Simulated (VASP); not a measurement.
OSZICAR of a VASP run on a hypothetical Ta2N sheet, with a plane-wave cutoff of 280 eV:

**OSZICAR**
```
       N       E                     dE             d eps       ncg     rms          rms(c)
DAV:   1     0.151533775181E+03    0.15153E+03   -0.12453E+04  1485   0.861E+02
DAV:   2    -0.263645279286E+02   -0.17790E+03   -0.17651E+03  1572   0.291E+02
DAV:   3    -0.336424927955E+02   -0.72780E+01   -0.70690E+01  1433   0.587E+01
DAV:   4    -0.338688974322E+02   -0.22640E+00   -0.22318E+00  1677   0.822E+00
DAV:   5    -0.338723071882E+02   -0.34098E-02   -0.33866E-02  1487   0.990E-01    0.376E+01
DAV:   6    -0.303807489495E+02    0.34916E+01   -0.27586E+01  1295   0.349E+01    0.187E+01
DAV:   7    -0.302934435761E+02    0.87305E-01   -0.45218E+00  1548   0.155E+01    0.675E+00
DAV:   8    -0.307272654465E+02   -0.43382E+00   -0.12275E+01  1502   0.205E+01    0.332E+00
DAV:   9    -0.300734621517E+02    0.65380E+00   -0.52642E+00  1623   0.105E+01    0.416E-01
DAV:  10    -0.300789573585E+02   -0.54952E-02   -0.58775E-02  1448   0.180E+00    0.251E-01
DAV:  11    -0.300785205953E+02    0.43676E-03   -0.33204E-03  1658   0.501E-01    0.134E-01
DAV:  12    -0.300780059636E+02    0.51463E-03   -0.92582E-04  1447   0.205E-01    0.439E-02
DAV:  13    -0.300778395574E+02    0.16641E-03   -0.21045E-04  1565   0.897E-02    0.274E-02
DAV:  14    -0.300776795010E+02    0.16006E-03   -0.19769E-04  1468   0.570E-02    0.129E-02
DAV:  15    -0.300777447992E+02   -0.65298E-04   -0.54384E-05  1417   0.303E-02    0.767E-03
DAV:  16    -0.300778625414E+02   -0.11774E-03   -0.17543E-05  1230   0.247E-02    0.480E-03
DAV:  17    -0.300779161143E+02   -0.53573E-04   -0.22760E-06  1175   0.108E-02    0.295E-03
DAV:  18    -0.300779764608E+02   -0.60346E-04   -0.28413E-06  1120   0.662E-03    0.266E-03
DAV:  19    -0.300779830368E+02   -0.65760E-05   -0.23553E-07   749   0.315E-03    0.767E-04
DAV:  20    -0.300779878570E+02   -0.48202E-05   -0.33609E-07   835   0.250E-03    0.512E-04
DAV:  21    -0.300779880550E+02   -0.19800E-06   -0.11865E-08   645   0.897E-04
   1 F= -.30077988E+02 E0= -.30077900E+02  d E =-.263772E-03
```

### Question
Which electronic solver shows in the log?

### Answer
It is blocked Davidson (ALGO = Normal, or the opening steps of other solvers). The INCAR had ALGO = Normal.

### Question
Can the final energy be trusted as converged?

### Answer
Only as far as self-consistency, which was reached. The cutoff of 280 eV is low for nitrogen, so the energy can't be taken as converged with the basis. It stopped with EDIFF = 1E-6, NELM = 100 (PBE GGA, plane waves, VASP's PBE PAW potentials (set 64)).  The cell holds a wide vacuum, so values per volume refer to the whole cell.

The cell is a sheet with vacuum, built from a generated, hypothetical structure with displaced atoms, and it wasn't relaxed (forces reach 4.8 eV/Å).
